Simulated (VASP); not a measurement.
All values below come from PBEsol GGA, VASP's PBE PAW potentials (set 64) (plane waves; VASP). For the first row: Settings: 520 eV cut-off, 10×10×10 Γ-centred mesh, first-order Methfessel-Paxton smearing of 0.10 eV, potentials Si Ni.

```tsv
system	energy (eV/atom)
NiSi₂ (fluorite)	-6.3271
Si (diamond)	-5.7446
Ni (fcc)	-6.1372
```

The references are the elements' solids at the same level; no temperature or zero-point terms are added.

What is the formation energy per atom of NiSi2?

The references average (2×(-5.7446) + 1×(-6.1372))/3 = -5.8755 eV, so the formation energy is -6.3271 − (-5.8755) = -0.452 eV/atom.
